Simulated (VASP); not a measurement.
OSZICAR of a VASP run on AlB2 (AlB2 type):

**OSZICAR**
```
       N       E                     dE             d eps       ncg     rms          rms(c)
DAV:   1     0.112213313389E+02    0.11221E+02   -0.39114E+03  1576   0.869E+02
DAV:   2    -0.160351619395E+02   -0.27256E+02   -0.25850E+02  2152   0.128E+02
DAV:   3    -0.164539206630E+02   -0.41876E+00   -0.41831E+00  2024   0.183E+01
DAV:   4    -0.164548869553E+02   -0.96629E-03   -0.96629E-03  2344   0.774E-01
DAV:   5    -0.164548886304E+02   -0.16751E-05   -0.16750E-05  2144   0.181E-02    0.569E+00
DAV:   6    -0.150524544330E+02    0.14024E+01   -0.30671E+00  1760   0.104E+01    0.267E+00
DAV:   7    -0.148454160191E+02    0.20704E+00   -0.10927E+00  2032   0.621E+00    0.904E-01
DAV:   8    -0.148455856138E+02   -0.16959E-03   -0.19802E-02  1760   0.149E+00    0.205E-01
DAV:   9    -0.148452955911E+02    0.29002E-03   -0.22173E-03  2104   0.304E-01    0.835E-02
DAV:  10    -0.148453118663E+02   -0.16275E-04   -0.47095E-05  2040   0.694E-02    0.279E-02
DAV:  11    -0.148453143136E+02   -0.24473E-05   -0.59058E-06  2144   0.226E-02    0.511E-03
DAV:  12    -0.148453142447E+02    0.68882E-07   -0.14743E-07  2048   0.331E-03
   1 F= -.14845314E+02 E0= -.14845298E+02  d E =-.148453E+02
       N       E                     dE             d eps       ncg     rms          rms(c)
DAV:   1    -0.148467234424E+02   -0.14091E-02   -0.33277E-02  2184   0.162E+00    0.119E-01
DAV:   2    -0.148459856312E+02    0.73781E-03   -0.18611E-03  1952   0.299E-01    0.566E-02
DAV:   3    -0.148458654767E+02    0.12015E-03   -0.61572E-04  1976   0.154E-01    0.183E-02
DAV:   4    -0.148458621456E+02    0.33311E-05   -0.17460E-05  1864   0.368E-02    0.615E-03
DAV:   5    -0.148458618591E+02    0.28647E-06   -0.17429E-06  1976   0.871E-03    0.226E-03
DAV:   6    -0.148458618419E+02    0.17173E-07   -0.13873E-07  1568   0.291E-03
   2 F= -.14845862E+02 E0= -.14845801E+02  d E =-.547597E-03
       N       E                     dE             d eps       ncg     rms          rms(c)
DAV:   1    -0.148462428368E+02   -0.38098E-03   -0.44114E-03  2160   0.588E-01    0.434E-02
DAV:   2    -0.148461446287E+02    0.98208E-04   -0.24983E-04  1928   0.110E-01    0.205E-02
DAV:   3    -0.148461293800E+02    0.15249E-04   -0.80013E-05  2008   0.556E-02    0.672E-03
DAV:   4    -0.148461292770E+02    0.10294E-06   -0.22265E-06  1816   0.132E-02    0.219E-03
DAV:   5    -0.148461293089E+02   -0.31855E-07   -0.21863E-07  1792   0.312E-03
   3 F= -.14846129E+02 E0= -.14846089E+02  d E =-.815064E-03
```

Task: Which electronic solver shows in the log?

Result: It is blocked Davidson (ALGO = Normal, or the opening steps of other solvers). The INCAR had ALGO = Normal.

Task: Can the final energy be trusted as converged?

Result: The calculation finished and met its thresholds. It stopped with EDIFF = 1E-7, NELM = 100, NSW = 30 and EDIFFG = -0.01 after 3 ionic steps (optB86b-vdW, plane waves, VASP's PBE PAW potentials (set 64)).

The compound is AlB2 in the AlB2 type structure. This cell is one point of a volume scan, at 0.97 of the reference volume. Symmetry was kept, so distortions that lower it aren't found. The electron count is odd and the run is not spin-polarised, which forces a metal.
